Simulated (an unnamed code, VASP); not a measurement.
## Te2Pd (2H PdTe2 monolayer) in two plane-wave programs

Aim: how closely do two programs agree when they are given the same cell, functional and k mesh? Of the first pair: The structure shown is the start of the unnamed-code relaxation below; VASP solves that cell, so the two are compared at the walk's first step.

Calculated with the unnamed code; plane waves, with VASP 6.6.1 beside it; PBE.

**1. The structure**

The cell holds 3 atoms: 1 Pd and 2 Te. Its edges and angles: a = 3.529 Å, b = 3.529 Å, c = 16.590 Å, α = 90.0°, β = 90.0°, γ = 120.0°. As first built, before any earlier steps moved the atoms or strained the cell (in the runner's words): own sheet built from covalent radii; start for a relaxation. Vacuum lies along c.

As a file:

```cif
data_structure
_symmetry_space_group_name_H-M 'P 1'
_symmetry_Int_Tables_number 1
_cell_length_a 3.5290
_cell_length_b 3.5290
_cell_length_c 16.5900
_cell_angle_alpha 90.000
_cell_angle_beta 90.000
_cell_angle_gamma 120.000
_cell_volume 178.93
loop_
_atom_site_label
_atom_site_type_symbol
_atom_site_fract_x
_atom_site_fract_y
_atom_site_fract_z
_atom_site_occupancy
Pd1 Pd 0.00000 0.00000 0.50000 1
Te2 Te 0.33333 0.66667 0.60813 1
Te3 Te 0.33333 0.66667 0.39187 1
```

**2. The unnamed code: relaxation, PBE**

The unnamed code runs on its default PAW (the set named soft_2) files.

The two programs are compared at the cell with which this relaxation starts, whose forces are those of its first step.

input.yaml reads:

```yaml
crystal:
  lattice:
    - [3.52898, 0.0, 0.0]
    - [-1.76449, 3.056186, 0.0]
    - [0.0, 0.0, 16.59]
  atoms:
    - { symbol: Pd, position: [0.0, 0.0, 0.5] }
    - { symbol: Te, position: [0.33333333, 0.66666667, 0.60812708] }
    - { symbol: Te, position: [0.33333333, 0.66666667, 0.39187292] }
kpoints:
  mp_grid: { grid: [6, 6, 1] }
scf:
  occupations: { method: fermi_dirac, width: 0.05 }
  max_iter: 100
hamiltonian:
  xc: pbe
relax:
  adjacent_minimum: "off"
  f_tol: 0.05
  max_steps: 40
  cell: { fix: [c, alpha, beta] }
```

Run with:

```console
dft run input.yaml --threads 4 --pin off --max-ram 10240MiB --backend cpu --events-out ev --progress --plain --runs-dir out
```

Numbers of over 12 decimals in the logs are rounded to 6 here.

Log:

```text
Engine: dft, x86_64-unknown-linux-gnu
Pseudopotentials: kind: paw
Pseudopotential: Pd, paw, valence charge 18, recommended cutoff 420 eV (normal), Pd.paw
Pseudopotential: Te, paw, valence charge 16, recommended cutoff 420 eV (normal), Te.paw
Functional definition: PBE
  parameter kappa = 0.804
  parameter beta = 0.066725
  exchange = pbe_x(kappa = kappa, mu = beta*pi^2/3)
  correlation = pbe_c(beta = beta)
Crystal: 3 atoms, lattice volume = 178.927 Å³
Basis set: ecut = 420 eV, 3481 PW (Γ), exchange–correlation on 48×48×240 points (8 copies of the dense FFT grid, shifted against one another)
Bands: 30, of which v1, the nominal top of the filled ones, is band 25 counted from 1 (24 counted from 0)
Symmetry: 12 space group operations
Space group: P-6m2 (ITA 187), of the structure as read, at distance tolerance 5.6e-5 Å
k-points: 7 of 36 (time reversal used)
Non-local potential: Pd, projectors of the file, l = 0: 2, l = 1: 2, l = 2: 2, l = 3: 1
Non-local potential: Te, projectors of the file, l = 0: 2, l = 1: 2, l = 2: 2, l = 3: 2
PAW form: soft (Blöchl's): semilocal exchange-correlation on the pseudo side does not see the compensation charge
PAW one-centre angular grid: Pd, 590 points (default); XC on 64 Gauss nodes
PAW one-centre angular grid: Te, 590 points (default); XC on 64 Gauss nodes
Initial density: superposition of atomic densities (neutral atoms: chi_scale 0, normalization atom), corrected by the library's trained network
Initial wavefunctions: pseudopotential atomic-orbital guess
Functional: x = pbe(κ = 0.804, μ = 0.219515), c = pbe(β = 0.066725)
SCF iter   1: F=—  HF=-20932.814618 eV  |F-HF|=—  |Δ(HF+E_count)|=         —  Δρ=3.04e-3  dr2=3.17e-2  ethr=1.77e-3  ⟨swp⟩=8.4  Hψ=1031  notcnv=0
preconditioner: auto → LDOS  [metal: Δε(μ)=0.098 eV  Ē_g=8.091 eV  σ=0.050 eV  W_gap=0.40  n_scr=40 (ndim 8)  ℏωp=13.0 eV  f_vac=0.561  D(μ)=5.64/eV (n_scr^D=54)  β→1.0]
SCF iter   2: F=—  HF=-20932.813778 eV  |F-HF|=—  |Δ(HF+E_count)|=   8.40e-4  Δρ=2.76e-3  dr2=1.76e-2  ethr=6.34e-5  ⟨swp⟩=3.4  Hψ=475  notcnv=0  defer=3
SCF iter   3: F=—  HF=-20932.811413 eV  |F-HF|=—  |Δ(HF+E_count)|=   2.36e-3  Δρ=9.92e-4  dr2=6.16e-3  ethr=3.52e-5  ⟨swp⟩=2.3  Hψ=360  notcnv=0  defer=3
SCF iter   4: F=—  HF=-20932.811133 eV  |F-HF|=—  |Δ(HF+E_count)|=   2.80e-4  Δρ=7.06e-4  dr2=2.03e-3  ethr=1.23e-5  ⟨swp⟩=2.9  Hψ=369  notcnv=0  defer=3
SCF iter   5: F=—  HF=-20932.811024 eV  |F-HF|=—  |Δ(HF+E_count)|=   1.09e-4  Δρ=2.59e-4  dr2=3.95e-4  ethr=4.06e-6  ⟨swp⟩=1.6  Hψ=215  notcnv=0  defer=3
SCF iter   6: F=—  HF=-20932.811008 eV  |F-HF|=—  |Δ(HF+E_count)|=   1.60e-5  Δρ=4.47e-5  dr2=1.02e-5  ethr=7.90e-7  ⟨swp⟩=2.0  Hψ=244  notcnv=0  defer=3
SCF iter   7: F=—  HF=-20932.811044 eV  |F-HF|=—  |Δ(HF+E_count)|=   3.58e-5  Δρ=1.75e-5  dr2=6.57e-7  ethr=2.04e-8  ⟨swp⟩=2.3  Hψ=283  notcnv=0  defer=3
SCF iter   8: F=—  HF=-20932.811044 eV  |F-HF|=—  |Δ(HF+E_count)|=   2.34e-7  Δρ=4.05e-6  dr2=1.19e-7  ethr=1.31e-9  ⟨swp⟩=2.0  Hψ=283  notcnv=0  defer=3
SCF iter   9: F=-20932.811044 eV  HF=-20932.811044 eV  |F-HF|=1.55e-9  |Δ(HF+E_count)|=   8.43e-8  Δρ=1.89e-6  dr2=9.41e-9  ethr=2.00e-10  ⟨swp⟩=5.0  Hψ=704  notcnv=0
SCF 1 converged in 9 iterations: F = -20932.811044 eV  dr2 = 9.41e-9
  greatest PAW one-centre occupation: 0.999 electrons in one spin orbital (limit 2), on the Pd atom at site 0 (counted from 0), in its partial waves of l = 0
relax step   1: F+E_penalty+E_count = -20932.81104427 eV  Δ(F+E_penalty+E_count) = +0.000e0 eV  max|allowed force component| = 2.870e-1 eV/Å  Δτ_max = 0.0000 Å  P = +1.400 GPa  Ω = 178.927 Å³  fix = [c, alpha, beta]  reactions: c +0.920 GPa  (9 SCF iters, dr2 threshold 1.00e-7 eV, accepted)
[...]
relax step  10: F+E_penalty+E_count = -20933.08350574 eV  Δ(F+E_penalty+E_count) = -6.607e-3 eV  max|allowed force component| = 8.616e-2 eV/Å  Δτ_max = 0.0230 Å  P = -0.022 GPa  Ω = 235.203 Å³  energy of the carried Pulay correction = -1.157e-3 eV  fix = [c, alpha, beta]  reactions: c -0.162 GPa  (9 SCF iters, accepted)
[...]
relax step  11: F+E_penalty+E_count = -20933.07892249 eV  Δ(F+E_penalty+E_count) = +4.583e-3 eV  max|allowed force component| = 1.920e-1 eV/Å  Δτ_max = 0.0422 Å  P = +0.051 GPa  Ω = 242.391 Å³  energy of the carried Pulay correction = -1.977e-3 eV  fix = [c, alpha, beta]  (6 SCF iters, dr2 threshold 3.00e-7 eV, rejected (line search))
[...]
relax step  12: F+E_penalty+E_count = -20933.08528690 eV  Δ(F+E_penalty+E_count) = -1.781e-3 eV  max|allowed force component| = 5.678e-3 eV/Å  Δτ_max = 0.0175 Å  P = +0.014 GPa  Ω = 238.000 Å³  energy of the carried Pulay correction = -1.461e-3 eV  fix = [c, alpha, beta]  reactions: c +0.019 GPa  (8 SCF iters, accepted)
[...]
relax step  13: F+E_penalty+E_count = -20933.08628449 eV  Δ(F+E_penalty+E_count) = -9.976e-4 eV  max|allowed force component| = 5.571e-3 eV/Å  Δτ_max = 0.0000 Å  P = +0.005 GPa  Ω = 238.000 Å³  fix = [c, alpha, beta]  reactions: c +0.010 GPa  stress off target by 2.29e-3 GPa on what of the cell is left free  SCF on the basis re-selected at this cell (its energy is not comparable with the rows above)  (7 SCF iters)
basis re-selected at this cell: Δ(F+E_penalty+E_count) = -9.976e-4 eV, ΔP = -0.009 GPa vs the last step (what re-selecting the basis moved, of the pressure what is left beyond the Pulay correction that the steps carried, after the strain that the cell walked since its last selection, with what the two solves' SCF thresholds leave and, on support functions, any second-order correction that the steps lacked; it is no measure of the basis error at this ecutwfc). The dense FFT grid was sized anew with the basis: this SCF ran on 30×30×120 points, the steps before it on 27×27×120, so part of this shift can come from that change (see relax.cell in the input reference). [rest of the remark cut]
SCF converged after 7 iterations
Free energy (F): -20933.086284 eV
Harris-Foulkes:  -20933.086284 eV  (|F-HF|=3.25e-9)
Internal energy: -20933.078991 eV  (E = F + TS)
E sigma→0 (E₀):  -20933.082638 eV
Entropy (-TS):   -0.007293 eV (-2.431 meV/atom)
Fermi energy:    1.408129 eV
--- Per-component energies (eV) ---
  E_band       = -1261.431439
  E_kinetic    = 874.345070
  E_local      = -28915.993565  (includes V_loc(G=0)·N_el)
  E_nonlocal   = -402.912658
  E_hartree    = 14346.200512
  E_xc         = -416.197493
  E_vxc        = -418.425068  (∫ρ·V_xc dr)
  E_paw        = -13075.925659  (= ΣΔE_a)
  E_vpaw       = -1090.845984  (= ΣTr[D̂ρ^β])
  E_aug_tail   = -0.000147  (compensation charges beyond the density's cutoff)
  E_ewald      = 6657.404948
  E_smearing   = -0.007293  (= −TS)
  E_closure    = 0.000000  (closes the sum)
  Σ components = -20933.086284   (vs F -20933.086284, Δ=0.00e0)
--- Forces (eV/Å), atoms counted from 1 ---
  atom   1  Pd    -0.00000000    -0.00000000     0.00000000
  atom   2  Te     0.00000000    -0.00000000     0.00557117
  atom   3  Te     0.00000000    -0.00000000    -0.00557117
  max |Σ_I F_I| component: 1.13e-17 eV/Å
--- Stress (GPa, compression-positive) ---
        0.002289      -0.000000       0.000000
       -0.000000       0.002289       0.000000
        0.000000       0.000000       0.010500
  P = ⅓ Tr σ = 0.0050 GPa (0.050 kbar)
--- Relaxed structure (11 steps of the walk, 8 accepted, 2 SCFs on fresh bases) ---
  F+E_penalty+E_count = -20933.08628449 eV   max|allowed force component| = 5.571e-3 eV/Å   (the final SCF, on the basis selected at the relaxed cell)
  cell:  # Å, volume = 238.0003 Å³
    - [4.070055, 0, 0.0]
    - [-2.035027, 3.524771, 0.0]
    - [0.0, 0.0, 16.59]
  atoms:
    - { symbol: Pd, position: [3.700743442989875e-17, 3.289549685743081e-17, 0.5] }
    - { symbol: Te, position: [0.333333, 0.666667, 0.585668] }
    - { symbol: Te, position: [0.333333, 0.666667, 0.414332] }
```

Elapsed: 5.8 s, on 4 threads of AMD EPYC 9R45 (Zen 5), shared host; peak memory 0.6 GiB.

**3. VASP: single point, PBE, start cell, pair 1**

The same cell, functional, mesh and smearing now go to VASP, with its own data sets.

Lines of VASP's logs that name or quote its potential files are left out.

INCAR reads:

```
SYSTEM = Te2Pd
PREC = Accurate ; ENCUT = 520
EDIFF = 1E-7 ; ISMEAR = -1
SIGMA = 0.05 ; LREAL = .False.
LASPH = .True. ; NELM = 100
ALGO = Normal ; ISIF = 2
LWAVE = .False. ; LCHARG = .False.
GGA = PE ; NBANDS = 18
```

POSCAR reads:

```
Te2Pd
1.0
    3.5289800000      0.0000000000      0.0000000000
   -1.7644900000      3.0561860000      0.0000000000
    0.0000000000      0.0000000000     16.5900000000
Pd Te
1 2
Direct
    0.0000000000      0.0000000000      0.5000000000
    0.3333333300      0.6666666700      0.6081270800
    0.3333333300      0.6666666700      0.3918729200
```

KPOINTS reads:

```
regular mesh
0
Gamma
  6 6 1
  0 0 0
```

Potentials, in the order of the species: Pd and Te (PBE family, release 64).

Run with:

```console
mpirun -np 1 vasp_std > vasp.out
```

Log:

```text
[banner, memory and clock lines left out]
POSCAR found type information on POSCAR PdTe
 POSCAR found :  2 types and       3 ions
 LDA part: xc-table for (Slater+PW92), standard interpolation
 POSCAR, INCAR and KPOINTS ok, starting setup
 FFT: planning ... GRIDC
 FFT: planning ... GRID_SOFT
 FFT: planning ... GRID
 WAVECAR not read
 entering main loop
N       E                     dE             d eps       ncg     rms          rms(c)
DAV:   1     0.134222412302E+03    0.13422E+03   -0.79868E+03   252   0.930E+02
DAV:   2    -0.320539818975E+01   -0.13743E+03   -0.13179E+03   312   0.182E+02
DAV:   3    -0.115662939325E+02   -0.83609E+01   -0.82441E+01   304   0.483E+01
DAV:   4    -0.117874546063E+02   -0.22116E+00   -0.22103E+00   344   0.788E+00
DAV:   5    -0.117902582371E+02   -0.28036E-02   -0.28034E-02   380   0.917E-01    0.120E+01
DAV:   6    -0.116322119347E+02    0.15805E+00   -0.61674E-01   270   0.780E+00    0.732E+00
DAV:   7    -0.117282666316E+02   -0.96055E-01   -0.91815E-01   268   0.107E+01    0.291E+00
DAV:   8    -0.115600598024E+02    0.16821E+00   -0.43035E-01   274   0.796E+00    0.507E-01
DAV:   9    -0.115612078816E+02   -0.11481E-02   -0.32164E-02   290   0.106E+00    0.293E-01
DAV:  10    -0.115604409104E+02    0.76697E-03   -0.20074E-03   288   0.432E-01    0.962E-02
DAV:  11    -0.115603173819E+02    0.12353E-03   -0.17717E-04   312   0.829E-02    0.574E-02
DAV:  12    -0.115602339742E+02    0.83408E-04   -0.10383E-04   306   0.839E-02    0.219E-02
DAV:  13    -0.115602398095E+02   -0.58353E-05   -0.16756E-05   272   0.297E-02    0.149E-02
DAV:  14    -0.115602378281E+02    0.19813E-05   -0.31585E-05   270   0.190E-02    0.134E-02
DAV:  15    -0.115602815964E+02   -0.43768E-04   -0.47690E-06   288   0.148E-02    0.646E-03
DAV:  16    -0.115603220138E+02   -0.40417E-04   -0.13093E-06   284   0.527E-03    0.501E-03
DAV:  17    -0.115603400383E+02   -0.18024E-04   -0.18018E-07   254   0.242E-03    0.368E-03
DAV:  18    -0.115603575295E+02   -0.17491E-04   -0.79427E-07   282   0.681E-03    0.239E-03
DAV:  19    -0.115603597148E+02   -0.21853E-05   -0.75076E-08   242   0.152E-03    0.102E-03
DAV:  20    -0.115603601352E+02   -0.42033E-06   -0.16618E-08   236   0.771E-04    0.647E-04
DAV:  21    -0.115603601697E+02   -0.34597E-07   -0.18592E-09   226   0.286E-04
   1 F= -.11560360E+02 E0= -.11538859E+02  d E =-.430033E-01
```

(Part 1 of 2 ends here.)

[Lines on the potential files, build, host, timing and source positions are cut from VASP's logs without a mark.]

[Logs are printed without paths, hosts, clocks, repeated set-up lines and the standing remarks that a program may print on its own settings, such as how far it seeks lower states.]

[Hosts, paths, dates, database ids (printed as entryN), source tags and the programs' standing remarks are cut or masked in the printed files.]

[VASP runs that did not converge can be left out without a line of their own.]
